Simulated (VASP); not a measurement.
Consider the following.

```
Tc
1.0
    1.35890    -2.35368     0.00000
    1.35890     2.35368     0.00000
    0.00000     0.00000     4.35364
Tc
2
Direct
  0.33333   0.66667   0.25000
  0.66667   0.33333   0.75000
```

The numbers are results of PBEsol GGA, VASP's PBE PAW potentials (set 64) (plane waves; VASP), not measurements. Run with 530 eV cut-off, 14×14×8 Γ-centred mesh, first-order Methfessel-Paxton smearing of 0.10 eV, potentials Tc_pv.

Finite-difference elastic constants of metals are sensitive to mesh and smearing; shear constants can be off by tens of GPa.

Task: Give the elastic stiffness tensor with the ions relaxed (GPa, in the frame of the cell).

Result: 
```json
[
 {"": "xx", "xx": "471", "yy": "312", "zz": "217", "yz": "0.0", "xz": "0.0", "xy": "0.0"},
 {"": "yy", "xx": "312", "yy": "471", "zz": "217", "yz": "0.0", "xz": "0.0", "xy": "0.0"},
 {"": "zz", "xx": "217", "yy": "217", "zz": "566", "yz": "0.0", "xz": "0.0", "xy": "0.0"},
 {"": "yz", "xx": "0.0", "yy": "0.0", "zz": "0.0", "yz": "131", "xz": "0.0", "xy": "0.0"},
 {"": "xz", "xx": "0.0", "yy": "0.0", "zz": "0.0", "yz": "0.0", "xz": "131", "xy": "0.0"},
 {"": "xy", "xx": "0.0", "yy": "0.0", "zz": "0.0", "yz": "0.0", "xz": "0.0", "xy": "79.5"}
]
```

Task: What does the run give for the Hill bulk modulus, Hill shear modulus, Young's modulus, Poisson's ratio?

Result: 
| Quantity | Value |
|---|---|
| Hill bulk modulus | 333 GPa |
| Hill shear modulus | 114 GPa |
| Young's modulus | 306 GPa |
| Poisson's ratio | 0.347 |

The compound is Tc in the hcp structure. It was relaxed first.
